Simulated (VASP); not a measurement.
Shape and ions are relaxed at each volume.

Energy against volume of TiSe$_{2}$ (1T layered). These are PBE GGA with D3 dispersion (Becke-Johnson damping), VASP's PBE PAW potentials (set 64) (plane waves; VASP) values and carry that method's errors.

```
V (Å³/atom)  E (eV/atom)
-----------  -----------
19.352          -6.48172
19.970          -6.49026
20.588          -6.49269
21.205          -6.49032
21.823          -6.48429
```

Task: Fit a third-order Birch-Murnaghan equation of state.

Result: 
| Property | Result |
|---|---|
| volume per atom | 20.56 Å³/atom |
| bulk modulus | 41.5 GPa |
| pressure derivative of the bulk modulus | 7.51 |

The compound is TiSe2 in the 1T layered structure. It was relaxed first, which changed the volume by -5 %.
